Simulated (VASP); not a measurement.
OSZICAR of a VASP run on PtTe₂ (1T layered):

**OSZICAR**
```
       N       E                     dE             d eps       ncg     rms          rms(c)
DAV:   1     0.104410236321E+03    0.10441E+03   -0.93697E+03  1884   0.122E+03
DAV:   2    -0.114999838700E+02   -0.11591E+03   -0.11343E+03  2378   0.217E+02
DAV:   3    -0.156062802731E+02   -0.41063E+01   -0.40067E+01  2252   0.433E+01
DAV:   4    -0.156558595118E+02   -0.49579E-01   -0.49400E-01  2447   0.522E+00
DAV:   5    -0.156566408317E+02   -0.78132E-03   -0.78126E-03  2259   0.571E-01    0.150E+01
DAV:   6    -0.153516940327E+02    0.30495E+00   -0.25721E+00  1923   0.147E+01    0.990E+00
DAV:   7    -0.152419113800E+02    0.10978E+00   -0.65375E-01  1909   0.829E+00    0.414E+00
DAV:   8    -0.152108939557E+02    0.31017E-01   -0.76762E-02  2035   0.246E+00    0.105E+00
DAV:   9    -0.152088889163E+02    0.20050E-02   -0.93152E-03  2140   0.863E-01    0.482E-01
DAV:  10    -0.152088420436E+02    0.46873E-04   -0.11801E-03  2189   0.257E-01    0.749E-02
DAV:  11    -0.152088165595E+02    0.25484E-04   -0.22209E-04  2077   0.129E-01    0.339E-02
DAV:  12    -0.152088172186E+02   -0.65909E-06   -0.12200E-05  2161   0.285E-02    0.343E-02
DAV:  13    -0.152088161504E+02    0.10682E-05   -0.17670E-06  1455   0.102E-02    0.576E-03
DAV:  14    -0.152088156376E+02    0.51281E-06   -0.21286E-06  1155   0.132E-02
   1 F= -.13070756E+02 E0= -.13070905E+02  d E =-.130708E+02
```

**Question.** Which electronic solver shows in the log?

**Answer.** It is blocked Davidson (ALGO = Normal, or the opening steps of other solvers). The INCAR had ALGO = Normal.

**Question.** Can the final energy be trusted as converged?

**Answer.** The calculation finished and met its thresholds. It stopped with EDIFF = 1E-6, NELM = 100, NSW = 40 and EDIFFG = -0.02 after 1 ionic step (PBEsol GGA, plane waves, VASP's PBE PAW potentials (set 64)).

The compound is PtTe2 in the 1T layered structure. This run is itself a relaxation under an external pressure of 5 GPa (PSTRESS = 50), so F and E0 in the last line are enthalpies: they include the pV term, which the energies of the DAV lines leave out.
